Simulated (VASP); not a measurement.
Computed with HSE06 screened hybrid, VASP's PBE PAW potentials (set 64) (plane waves; VASP 6.6.1).

VASP input:

### INCAR
```
NELM = 50
ISIF = 0
ALGO = Normal
SIGMA = 0.05   # width (eV)
EDIFF = 1E-5   # SCF stop (eV)
NELMIN = 4
HFSCREEN = 0.2   # 1/Angstrom
ENCUT = 400
LCHARG = .False.
LASPH = .True.   # aspherical one-centre terms
SYSTEM = InSi63
PRECFOCK = Fast
PREC = Normal
GGA = PE
LWAVE = .False.
ISMEAR = 0
LREAL = Auto   # projection in real space or not
ISYM = 0
LMAXMIX = 4
NELECT = 254.0
AEXX = 0.25
LHFCALC = .True.
```

**POSCAR**
```
InSi63
1
   10.9370747004     0.0000000000     0.0000000000
    0.0000000000    10.9370747004     0.0000000000
    0.0000000000     0.0000000000    10.9370747004
Si In
63 1
Direct
  0.4990149351   0.9995284160   0.9997158081
  0.6262553722   0.1241126864   0.1244727254
  0.7499862032   0.2496176945   0.9994887607
  0.8772156212   0.3751039719   0.1240398809
  0.7499859953   0.9992828511   0.2499110457
  0.8773826554   0.1237282457   0.3752955086
  0.9996455372   0.9996990709   0.9997661933
  0.1255662187   0.1255727327   0.1256717067
  0.2497301524   0.2497536356   0.0002230452
  0.3757520711   0.3756812150   0.1258103094
  0.4998558289   0.4998623202   0.9997104736
  0.6248978742   0.6249048012   0.1257760570
  0.7494881307   0.7495667593   0.0002263020
  0.8754102932   0.8754406558   0.1255123165
  0.2496875829   0.0002872062   0.2498684812
  0.3758489462   0.1258080659   0.3756362173
  0.5003695219   0.2474920296   0.2474305673
  0.6366321634   0.3666127159   0.3668853378
  0.7524580014   0.4982398429   0.2463954096
  0.8753152208   0.6244225593   0.3749422942
  0.4998348699   0.9996713397   0.4998170819
  0.6248954043   0.1258046578   0.6247396744
  0.7527542874   0.2463417473   0.4982381849
  0.8754013330   0.3748969199   0.6245593417
  0.7492674133   0.0003271167   0.7494578547
  0.8754123581   0.1253421313   0.8754850119
  0.9993203153   0.4991317699   0.9997668733
  0.1240861333   0.6263156356   0.1244678873
  0.2496371498   0.7500912063   0.9995480685
  0.3751414442   0.8773632455   0.1241028004
  0.0002107074   0.2496636151   0.2497735473
  0.1257028322   0.3757749068   0.3755770235
  0.2474157437   0.5002342194   0.2473299501
  0.3662929819   0.6367837042   0.3667483232
  0.4982504237   0.7524554025   0.2463863298
  0.6244725539   0.8752372855   0.3749715661
  0.9993356482   0.9995063446   0.4992405265
  0.1243380388   0.1243655853   0.6263444143
  0.2475843329   0.2476142486   0.4999396385
  0.3662389780   0.3664461286   0.6374405617
  0.6375273060   0.6376006314   0.6383300270
  0.7512817133   0.7512258775   0.4988890311
  0.8766663152   0.8768987853   0.6265798140
  0.2498356212   0.9993662051   0.7499676498
  0.3752470686   0.1237412275   0.8774726197
  0.4984683488   0.2463351661   0.7527118907
  0.6246410355   0.3748336736   0.8756709831
  0.7517231689   0.4987958288   0.7518501909
  0.8770524205   0.6264581292   0.8771861497
  0.9993047623   0.7500621125   0.2499489613
  0.1236237635   0.8775504020   0.3754417111
  0.9997197790   0.4998341749   0.4998164927
  0.1256240240   0.6249809698   0.6248998322
  0.2461705802   0.7527990775   0.4983485336
  0.3749250259   0.8753341085   0.6246269472
  0.9993839378   0.2498499020   0.7500147651
  0.1235867119   0.3753469561   0.8776512991
  0.2461551517   0.4985834887   0.7529069910
  0.3748100460   0.6247083161   0.8757531988
  0.4988066970   0.7518015466   0.7520026683
  0.6263637409   0.8772366330   0.8772731742
  0.0001348816   0.7494940135   0.7494956687
  0.1253124138   0.8754850524   0.8755038000
  0.4973842111   0.4976570353   0.4976505003
```

File KPOINTS:
```
K-points
0
Gamma
1 1 1
0 0 0
```

POTCAR, in this order: Si In (PBE.64 set). Program: vasp_gam. Read from the step before: WAVECAR.

Output

OUTCAR:
```
 ion  position               nearest neighbor table
   1  0.499  1.000  1.000-  45 2.34  30 2.34  61 2.35   2 2.38
   2  0.626  0.124  0.124-  17 2.35   5 2.36   3 2.36   1 2.38
   3  0.750  0.250  0.999-  26 2.36   2 2.36  47 2.36   4 2.38
   4  0.877  0.375  0.124-  19 2.34  27 2.34  31 2.36   3 2.38
   5  0.750  0.999  0.250-  14 2.36   2 2.36  36 2.37   6 2.38
   6  0.877  0.124  0.375-  37 2.34  23 2.34  31 2.36   5 2.38
   7  1.000  1.000  1.000-  63 2.36  26 2.36  14 2.36   8 2.38
   8  0.126  0.126  0.126-  31 2.36  15 2.36   9 2.36   7 2.38
   9  0.250  0.250  0.000-   8 2.36  45 2.36  57 2.36  10 2.38
  10  0.376  0.376  0.126-  11 2.36  33 2.36  17 2.36   9 2.38
  11  0.500  0.500  1.000-  59 2.36  47 2.36  10 2.36  12 2.38
  12  0.625  0.625  0.126-  13 2.37  35 2.37  19 2.37  11 2.38
  13  0.749  0.750  0.000-  49 2.36  61 2.36  12 2.37  14 2.38
  14  0.875  0.875  0.126-   5 2.36  50 2.36   7 2.36  13 2.38
  15  0.250  0.000  0.250-   8 2.36  30 2.36  51 2.36  16 2.38
  16  0.376  0.126  0.376-  21 2.36  39 2.36  17 2.36  15 2.38
  17  0.500  0.247  0.247-   2 2.35  16 2.36  10 2.36  18 2.37
  18  0.637  0.367  0.367-  23 2.33  19 2.33  17 2.37  64 2.53
  19  0.752  0.498  0.246-  18 2.33   4 2.34  12 2.37  20 2.38
  20  0.875  0.624  0.375-  52 2.36  50 2.37  42 2.37  19 2.38
  21  0.500  1.000  0.500-  36 2.36  55 2.36  16 2.36  22 2.38
  22  0.625  0.126  0.625-  25 2.37  23 2.37  46 2.37  21 2.38
  23  0.753  0.246  0.498-  18 2.33   6 2.34  22 2.37  24 2.38
  24  0.875  0.375  0.625-  52 2.36  56 2.36  48 2.37  23 2.38
  25  0.749  0.000  0.749-  43 2.36  61 2.36  22 2.37  26 2.38
  26  0.875  0.125  0.875-   3 2.36  56 2.36   7 2.36  25 2.38
  27  0.999  0.499  1.000-  57 2.34   4 2.34  49 2.35  28 2.38
  28  0.124  0.626  0.124-  33 2.35  50 2.36  29 2.36  27 2.38
  29  0.250  0.750  1.000-  63 2.36  28 2.36  59 2.36  30 2.38
  30  0.375  0.877  0.124-  35 2.34   1 2.34  15 2.36  29 2.38
  31  0.000  0.250  0.250-   8 2.36   4 2.36   6 2.36  32 2.38
  32  0.126  0.376  0.376-  52 2.36  39 2.36  33 2.36  31 2.38
  33  0.247  0.500  0.247-  28 2.35  10 2.36  32 2.36  34 2.37
  34  0.366  0.637  0.367-  54 2.33  35 2.33  33 2.37  64 2.53
  35  0.498  0.752  0.246-  34 2.33  30 2.34  12 2.37  36 2.38
  36  0.624  0.875  0.375-  21 2.36   5 2.37  42 2.37  35 2.38
  37  0.999  1.000  0.499-  51 2.34   6 2.34  43 2.35  38 2.38
  38  0.124  0.124  0.626-  39 2.35  56 2.36  44 2.36  37 2.38
  39  0.248  0.248  0.500-  38 2.35  16 2.36  32 2.36  40 2.37
  40  0.366  0.366  0.637-  46 2.33  58 2.33  39 2.37  64 2.54
  41  0.638  0.638  0.638-  48 2.33  60 2.33  42 2.33  64 2.66
  42  0.751  0.751  0.499-  41 2.33  36 2.37  20 2.37  43 2.39
  43  0.877  0.877  0.627-  37 2.35  25 2.36  62 2.36  42 2.39
  44  0.250  0.999  0.750-  63 2.36  38 2.36  55 2.36  45 2.38
  45  0.375  0.124  0.877-   1 2.34  46 2.34   9 2.36  44 2.38
  46  0.498  0.246  0.753-  40 2.33  45 2.34  22 2.37  47 2.38
  47  0.625  0.375  0.876-  11 2.36   3 2.36  48 2.37  46 2.38
  48  0.752  0.499  0.752-  41 2.33  47 2.37  24 2.37  49 2.39
  49  0.877  0.626  0.877-  27 2.35  13 2.36  62 2.36  48 2.39
  50  0.999  0.750  0.250-  14 2.36  28 2.36  20 2.37  51 2.38
  51  0.124  0.878  0.375-  37 2.34  54 2.34  15 2.36  50 2.38
  52  1.000  0.500  0.500-  20 2.36  24 2.36  32 2.36  53 2.38
  53  0.126  0.625  0.625-  62 2.37  54 2.37  58 2.37  52 2.38
  54  0.246  0.753  0.498-  34 2.33  51 2.34  53 2.37  55 2.38
  55  0.375  0.875  0.625-  21 2.36  44 2.36  60 2.37  54 2.38
  56  0.999  0.250  0.750-  26 2.36  38 2.36  24 2.36  57 2.38
  57  0.124  0.375  0.878-  27 2.34  58 2.34   9 2.36  56 2.38
  58  0.246  0.499  0.753-  40 2.33  57 2.34  53 2.37  59 2.38
  59  0.375  0.625  0.876-  11 2.36  29 2.36  60 2.37  58 2.38
  60  0.499  0.752  0.752-  41 2.33  55 2.37  59 2.37  61 2.39
  61  0.626  0.877  0.877-   1 2.35  13 2.36  25 2.36  60 2.39
  62  0.000  0.749  0.749-  43 2.36  49 2.36  53 2.37  63 2.38
  63  0.125  0.875  0.876-  29 2.36  44 2.36   7 2.36  62 2.38
  64  0.497  0.498  0.498-  18 2.53  34 2.53  40 2.54  41 2.66
 Subroutine IBZKPT returns following result:
 Found      1 irreducible k-points:

 Following reciprocal coordinates:
            Coordinates               Weight
  0.000000  0.000000  0.000000      1.000000
 Subroutine IBZKPT_HF returns following result:
   k-points           NKPTS =      1   k-points in BZ     NKDIM =      1   number of bands    NBANDS=    160
   number of dos      NEDOS =    301   number of ions     NIONS =     64
   total plane-waves  NPLWV = 157464
...
```

File OSZICAR:
```
       N       E                     dE             d eps       ncg     rms          rms(c)
DAV:   1    -0.397462934205E+03   -0.39746E+03   -0.12655E+01   320   0.807E+00    0.195E+01
DAV:   2    -0.397556771587E+03   -0.93837E-01   -0.29701E-01   376   0.120E+00    0.127E+01
DAV:   3    -0.397542453473E+03    0.14318E-01   -0.15972E-02   344   0.245E-01    0.754E+00
DAV:   4    -0.397536434598E+03    0.60189E-02   -0.40541E-03   352   0.116E-01    0.434E+00
DAV:   5    -0.397534291188E+03    0.21434E-02   -0.75739E-04   352   0.561E-02    0.249E+00
DAV:   6    -0.397533529577E+03    0.76161E-03   -0.31024E-04   360   0.365E-02    0.142E+00
DAV:   7    -0.397533290255E+03    0.23932E-03   -0.12387E-04   344   0.214E-02    0.805E-01
DAV:   8    -0.397533212583E+03    0.77672E-04   -0.26858E-05   224   0.110E-02    0.462E-01
DAV:   9    -0.397533190579E+03    0.22004E-04   -0.13462E-05   192   0.788E-03    0.262E-01
DAV:  10    -0.397533186405E+03    0.41739E-05   -0.55235E-06   192   0.494E-03
   1 F= -.39753319E+03 E0= -.39753319E+03  d E =-.183861E-06
```

**OUTCAR**
```
------------------------ aborting loop because EDIFF is reached ----------------------------------------
  volume of cell :     1308.29
      direct lattice vectors                 reciprocal lattice vectors
    10.937074700  0.000000000  0.000000000     0.091432127  0.000000000  0.000000000
     0.000000000 10.937074700  0.000000000     0.000000000  0.091432127  0.000000000
     0.000000000  0.000000000 10.937074700     0.000000000  0.000000000  0.091432127
 POSITION                                       TOTAL-FORCE (eV/Angst)
 -----------------------------------------------------------------------------------
      5.45776     10.93192     10.93397        -0.058628     -0.015691     -0.013796
      6.84940      1.35743      1.36137         0.026687      0.029931      0.023286
      8.20266      2.73009     10.93148        -0.011281     -0.000875     -0.002098
      9.59417      4.10254      1.35663         0.014181      0.035832      0.005948
      8.20265     10.92923      2.73330        -0.013637     -0.006564     -0.002256
      9.59600      1.35323      4.10464         0.007943      0.013612      0.033171
     10.93320     10.93378     10.93452        -0.006782     -0.005731     -0.007735
      1.37333      1.37340      1.37448         0.024679      0.022460      0.013360
      2.73132      2.73157      0.00244        -0.007887     -0.005436     -0.007044
      4.10963      4.10885      1.37600         0.010330      0.011915      0.002300
      5.46696      5.46703     10.93391        -0.004943     -0.004896      0.003655
      6.83455      6.83463      1.37562        -0.001475     -0.002528     -0.006281
      8.19721      8.19807      0.00248        -0.026163     -0.025943     -0.016250
      9.57443      9.57476      1.37274         0.011945      0.009193      0.010428
      2.73085      0.00314      2.73283        -0.009144     -0.008343     -0.005386
      4.11069      1.37597      4.10836         0.004096      0.005653      0.016229
      5.47258      2.70684      2.70617        -0.067975     -0.005248     -0.003726
      6.96289      4.00967      4.01265         0.010291      0.120446      0.104766
      8.22969      5.44929      2.69485        -0.014081     -0.017106     -0.016300
      9.57339      6.82936      4.10077         0.026344     -0.004466      0.004197
      5.46673     10.93348      5.46654        -0.004098     -0.006180      0.000979
      6.83453      1.37593      6.83282        -0.004726     -0.002499      0.001884
      8.23293      2.69426      5.44927        -0.020346     -0.014469     -0.007111
      9.57433      4.10028      6.83085         0.031057      0.004431     -0.004295
      8.19479      0.00358      8.19688        -0.023022     -0.022288     -0.024019
      9.57445      1.37088      9.57524         0.011802      0.014770      0.005751
     10.92964      5.45904     10.93452        -0.014388     -0.055568     -0.016158
      1.35714      6.85006      1.36131         0.030108      0.025998      0.022770
      2.73030      8.20380     10.93213        -0.003853     -0.012375     -0.002062
      4.10295      9.59579      1.35732         0.034857      0.009702      0.003430
      0.00230      2.73059      2.73179        -0.008141     -0.004499     -0.005661
      1.37482      4.10988      4.10771         0.011590      0.009335      0.017283
      2.70600      5.47110      2.70507        -0.005674     -0.060610      0.001014
      4.00617      6.96455      4.01115         0.130241      0.008035      0.107959
      5.44940      8.22966      2.69475        -0.024701     -0.010852     -0.015073
      6.82990      9.57254      4.10109        -0.010422      0.029979      0.002998
     10.92981     10.93168      5.46023        -0.016712     -0.014728     -0.047733
      1.35989      1.36020      6.85038         0.029816      0.028892      0.026297
      2.70785      2.70818      5.46788        -0.008245     -0.006632     -0.050995
      4.00558      4.00785      6.97174         0.133011      0.134441     -0.000791
      6.97268      6.97349      6.98146         0.090187      0.090415      0.083138
      8.21682      8.21621      5.45639        -0.054453     -0.051870     -0.080950
      9.58816      9.59071      6.85295         0.020515      0.015588      0.064337
      2.73247     10.93014      8.20245        -0.006042     -0.000601     -0.008858
      4.10411      1.35337      9.59698         0.036647      0.014950      0.008906
      5.45179      2.69419      8.23247        -0.024135     -0.023016     -0.010669
      6.83175      4.09958      9.57728        -0.007270      0.003508      0.024550
      8.22165      5.45537      8.22304        -0.061288     -0.086742     -0.060622
      9.59239      6.85162      9.59385         0.012735      0.062467      0.012266
     10.92947      8.20349      2.73371        -0.005676     -0.013938     -0.001939
      1.35208      9.59783      4.10623         0.014394      0.008629      0.030683
     10.93401      5.46672      5.46653        -0.006139     -0.001957      0.000191
      1.37396      6.83546      6.83458        -0.003538     -0.002750      0.000609
      2.69239      8.23342      5.45048        -0.013604     -0.016887     -0.007444
      4.10058      9.57359      6.83159        -0.000403      0.037478     -0.009734
     10.93034      2.73263      8.20297        -0.002332     -0.003206     -0.009132
      1.35168      4.10520      9.59894         0.014703      0.036340      0.008531
      2.69222      5.45304      8.23460        -0.019544     -0.025026     -0.013399
      4.09933      6.83248      9.57818         0.003042     -0.008394      0.025058
      5.45549      8.22251      8.22471        -0.082165     -0.065162     -0.065840
      6.85059      9.59440      9.59480         0.061626      0.007604      0.008190
      0.00148      8.19727      8.19729        -0.022024     -0.022520     -0.022428
      1.37055      9.57525      9.57545         0.015333      0.011482      0.007199
      5.43993      5.44291      5.44284        -0.143225     -0.167491     -0.135580
 -----------------------------------------------------------------------------------
    total drift:                                0.039996      0.033636      0.032713
  FREE ENERGIE OF THE ION-ELECTRON SYSTEM (eV)
  ---------------------------------------------------
  free  energy   TOTEN  =      -397.5331864050 eV

  energy  without entropy=     -397.5331862212  energy(sigma->0) =     -397.53318631

  exchange ACFDT corr.  =         0.00000000  see jH, gK, PRB 81, 115126
```
(Selected blocks of OUTCAR.)

OUTCAR:
```
 val. band max:        5.4052985295   @ k =   0.0000   0.0000   0.0000

 cond. band min:       5.7623319933   @ k =   0.0000   0.0000   0.0000


 Fermi energy:         5.5845482390

 k-point     1 :       0.0000    0.0000    0.0000
  band No.  band energies     occupation
      1      -7.8614      2.00000
      2      -6.7289      2.00000
      3      -6.7225      2.00000
      4      -6.7220      2.00000
      5      -6.6878      2.00000
      6      -6.6868      2.00000
      7      -6.5258      2.00000
      8      -5.6869      2.00000
      9      -5.6800      2.00000
     10      -5.6795      2.00000
     11      -5.6711      2.00000
     12      -5.6700      2.00000
     13      -5.6504      2.00000
     14      -5.6433      2.00000
     15      -5.6430      2.00000
     16      -5.6309      2.00000
     17      -5.5980      2.00000
     18      -5.5972      2.00000
     19      -5.4756      2.00000
     20      -5.3466      2.00000
     21      -5.3128      2.00000
     22      -5.3126      2.00000
     23      -4.8450      2.00000
     24      -3.3589      2.00000
     25      -3.3571      2.00000
     26      -3.3402      2.00000
     27      -3.3097      2.00000
     28      -3.3081      2.00000
     29      -3.2906      2.00000
     30      -3.2063      2.00000
     31      -3.1987      2.00000
     32      -3.1974      2.00000
     33      -3.1847      2.00000
     34      -3.1826      2.00000
     35      -3.1569      2.00000
     36      -3.1554      2.00000
     37      -3.1129      2.00000
     38      -3.1058      2.00000
     39      -3.0328      2.00000
     40      -3.0318      2.00000
     41      -2.5184      2.00000
     42      -2.3053      2.00000
     43      -2.3032      2.00000
     44      -2.2458      2.00000
     45      -1.9679      2.00000
     46      -0.7970      2.00000
     47      -0.7965      2.00000
     48      -0.7672      2.00000
     49      -0.7515      2.00000
     50      -0.7481      2.00000
     51      -0.7475      2.00000
...
```

The cell is charged, with a uniform compensating background. The supercell is sampled at Γ alone, which is coarse: total energies, pressure and levels can be off, energies of defects by several tenths of an eV. Unless said otherwise, spin-orbit coupling is left out, though it shifts the bands of the heavy elements here.

The cell is a supercell with a defect, built from Si (diamond): In_Si, charge +1. The cell's shape comes from a PBE relaxation. The run is not spin-polarised, so no state with unpaired spins was tried.
